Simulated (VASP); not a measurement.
Data:

```xyz
6
Lattice="3.1842 0.0000 0.0000 -1.5921 2.7576 0.0000 0.0000 0.0000 12.9783" Properties=species:S:1:pos:R:3 pbc="T T T"
W     -0.0304     1.8054     3.1853
W      1.6175     0.9524     9.7544
S      0.0246     1.8504     8.2134
S      1.5893     0.9108     4.7879
S      1.5733     0.9182     1.7037
S      0.0021     1.8356    11.2901
```

Level of theory: PBE GGA, VASP's PBE PAW potentials (set 64) (plane waves; VASP 6.6.1). Numerical set-up: 300 eV cut-off, 10×10×2 Γ-centred mesh, Gaussian smearing of 0.050 eV, potentials W_sv S.

At this cut-off the stress carries a Pulay error, which pulls relaxed volumes low.

Q: Predict the energy per atom (σ→0), pressure, largest force.

A: 
- energy per atom (σ→0) = -7.864 eV/atom
- pressure = 3.48 GPa
- largest force = 2.169 eV/Å

Only differences to runs with the same potentials and settings are physical.

The structure comes from a computed database's WS2 entry; how it stands against other phases isn't given here. The cell was not relaxed at this level, atoms are displaced from their ideal sites.
